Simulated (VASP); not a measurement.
Method: LDA (Ceperley-Alder, Perdew-Zunger), VASP's LDA PAW potentials (set 64) (plane waves; VASP).

A VASP calculation is set up with these files.

**INCAR**
```
# general
SYSTEM  = PbO2
PREC    = Accurate
ENCUT   = 400   # plane-wave cut-off (eV)
LREAL   = F
LASPH   = T   # aspherical one-centre terms
ISYM    = 0

# electronic loop
EDIFF   = 1E-6   # SCF stop (eV)
NELM    = 100
ALGO    = Normal
LMAXMIX = 4

# smearing
ISMEAR  = -1   # Fermi-Dirac
SIGMA   = 0.136   # width (eV)

# ions
ISIF    = 2

# output
LWAVE   = F
LCHARG  = F
```

### POSCAR
```
PbO2
1
    5.0803740000     0.0000000000     0.0000000000
    0.0000000000     5.0803740000     0.0000000000
    0.0000000000     0.0000000000     3.4672940000
Pb O
2 4
Direct
  0.0000000000   0.0000000000   0.0000000000
  0.5000000000   0.5000000000   0.5000000000
  0.3074300000   0.3074300000   0.0000000000
  0.6925700000   0.6925700000   0.0000000000
  0.1925700000   0.8074300000   0.5000000000
  0.8074300000   0.1925700000   0.5000000000
```

File KPOINTS:
```
Automatic mesh
0
Gamma
5 5 8
0 0 0
```

POTCAR, in this order: Pb_d O (LDA.64 set). Program: vasp_std.

Output

### OSZICAR
```
       N       E                     dE             d eps       ncg     rms          rms(c)
DAV:   1     0.607626836217E+03    0.60763E+03   -0.22748E+04  6269   0.167E+03
DAV:   2     0.373117167742E+02   -0.57032E+03   -0.55186E+03  6928   0.487E+02
DAV:   3    -0.390084759690E+02   -0.76320E+02   -0.74817E+02  8234   0.206E+02
DAV:   4    -0.416859632041E+02   -0.26775E+01   -0.26697E+01  7529   0.435E+01
DAV:   5    -0.418012732736E+02   -0.11531E+00   -0.11528E+00  8909   0.811E+00    0.130E+01
DAV:   6    -0.367112049695E+02    0.50901E+01   -0.23699E+01  9903   0.533E+01    0.470E+00
DAV:   7    -0.366151974794E+02    0.96007E-01   -0.16779E+00  7858   0.106E+01    0.267E+00
DAV:   8    -0.365487719053E+02    0.66426E-01   -0.49956E-01  9846   0.589E+00    0.113E+00
DAV:   9    -0.365236750194E+02    0.25097E-01   -0.10571E-01 10203   0.373E+00    0.124E-01
DAV:  10    -0.365246219455E+02   -0.94693E-03   -0.91772E-03  7228   0.592E-01    0.713E-02
DAV:  11    -0.365246033556E+02    0.18590E-04   -0.21908E-04  9486   0.136E-01    0.378E-02
DAV:  12    -0.365245952497E+02    0.81059E-05   -0.20852E-05  7518   0.350E-02    0.216E-02
DAV:  13    -0.365245923995E+02    0.28502E-05   -0.13988E-05  7363   0.253E-02    0.619E-03
DAV:  14    -0.365245922685E+02    0.13101E-06   -0.94357E-07  4734   0.854E-03
   1 F= -.36524592E+02 E0= -.36498148E+02  d E =-.528881E-01
```

### OUTCAR
```
------------------------ aborting loop because EDIFF is reached ----------------------------------------
  FORCE on cell =-STRESS in cart. coord.  units (eV):
  Direction    XX          YY          ZZ          XY          YZ          ZX
  --------------------------------------------------------------------------------------
  Total       -7.4331554     -7.4331537     -8.5023479     -0.0011531     -0.0000023     -0.0000025
  in kB     -133.0766193   -133.0765883   -152.2184933     -0.0206442     -0.0000418     -0.0000444
  external PRESSURE =    -139.4572336 kB  Pullay stress =       0.0000000 kB
  volume of cell :       89.49
      direct lattice vectors                 reciprocal lattice vectors
     5.080374000  0.000000000  0.000000000     0.196835902  0.000000000  0.000000000
     0.000000000  5.080374000  0.000000000     0.000000000  0.196835902  0.000000000
     0.000000000  0.000000000  3.467294000     0.000000000  0.000000000  0.288409347
 POSITION                                       TOTAL-FORCE (eV/Angst)
 -----------------------------------------------------------------------------------
      0.00000      0.00000      0.00000        -0.000076      0.000052      0.000000
      2.54019      2.54019      1.73365         0.000048     -0.000025      0.000004
      1.56186      1.56186      0.00000         0.099446      0.099425      0.000003
      3.51851      3.51851      0.00000        -0.099417     -0.099447     -0.000003
      0.97833      4.10205      1.73365        -0.099423      0.099421      0.000001
      4.10205      0.97833      1.73365         0.099422     -0.099427     -0.000006
 -----------------------------------------------------------------------------------
    total drift:                               -0.000012      0.000019     -0.000011
  FREE ENERGIE OF THE ION-ELECTRON SYSTEM (eV)
  ---------------------------------------------------
  free  energy   TOTEN  =       -36.5245922685 eV

  energy  without entropy=      -36.4717042032  energy(sigma->0) =      -36.49814824
```
(Selected blocks of OUTCAR.)

### OUTCAR
```
 val. band max:        3.4700938937   @ k =   0.0000   0.0000   0.0000

 cond. band min:       3.8604245969   @ k =   0.0000  -0.2000   0.1250


 Fermi energy:         3.5798528593

 k-point     1 :       0.0000    0.0000    0.0000
  band No.  band energies     occupation
      1     -14.3556      2.00000
      2     -14.3534      2.00000
      3     -12.6864      2.00000
      4     -12.6863      2.00000
      5     -12.0991      2.00000
      6     -11.9302      2.00000
      7     -11.9039      2.00000
      8     -11.9039      2.00000
      9     -11.7471      2.00000
     10     -11.6544      2.00000
     11     -11.6258      2.00000
     12     -11.5998      2.00000
     13     -11.5998      2.00000
     14      -9.5644      2.00000
     15      -4.6408      2.00000
     16       0.1269      2.00000
     17       0.1751      2.00000
     18       0.1752      2.00000
     19       1.0047      2.00000
     20       1.3993      2.00000
     21       1.6365      2.00000
     22       2.5406      1.99904
     23       2.6767      1.99739
     24       2.6768      1.99739
     25       2.8140      1.99286
     26       2.8140      1.99286
     27       3.4701      1.38296
     28       7.0645      0.00000
     29       8.8234      0.00000
     30       8.8234      0.00000
     31      12.5284      0.00000

 k-point     2 :       0.2000    0.0000    0.0000
  band No.  band energies     occupation
      1     -14.2889      2.00000
      2     -14.2609      2.00000
      3     -13.0665      2.00000
      4     -12.8975      2.00000
      5     -11.8998      2.00000
      6     -11.8996      2.00000
      7     -11.8697      2.00000
      8     -11.7872      2.00000
      9     -11.7326      2.00000
     10     -11.6354      2.00000
     11     -11.6052      2.00000
     12     -11.6049      2.00000
     13     -11.4826      2.00000
     14      -9.7073      2.00000
     15      -4.3912      2.00000
     16      -1.0031      2.00000
     17       0.2580      2.00000
...
```

The printed "val. band max" and "cond. band min" aren't the edges of a gap. The 52 electrons would fill 26 bands, and the level at 3.4701 eV at Γ is band 27, partly filled: the two lines only give the levels next to the Fermi energy on this mesh.

At this cut-off the stress carries a Pulay error, which pulls relaxed volumes low. Unless said otherwise, spin-orbit coupling is left out, though it shifts the bands of the heavy elements here.

The structure comes from a computed database's PbO2 entry; how it stands against other phases isn't given here. The cell was not relaxed at this level, and the large negative pressure shows that it is stretched for LDA. The run is one of a series of settings (ISYM = 0 against the base run), some of them coarse on purpose.
